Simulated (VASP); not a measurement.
A periodic (110) film of GaN (zinc blende) (strained bulk, no vacuum) under uniaxial in-plane strain along the cube edge, the other in-plane axis held fixed, normal axis and ions relaxed with PBEsol. Gaps from mBJ in VASP (PAW), over mesh and path in the film cell's folded zone.

| strain (%) | gap (eV) |
|---|---|
| -1 | 2.911 |
| +1 | 2.842 |

### Question
Take the line through the two rows and predict the gap at +2 %.

### Answer
The slope is -0.034 eV per cent, which gives 2.877 + (-0.034)(+2) = 2.81 eV. The run gave 2.77 eV, a little below the line.

The compound is GaN in the zinc blende structure, a metastable form; wurtzite is the usual one.
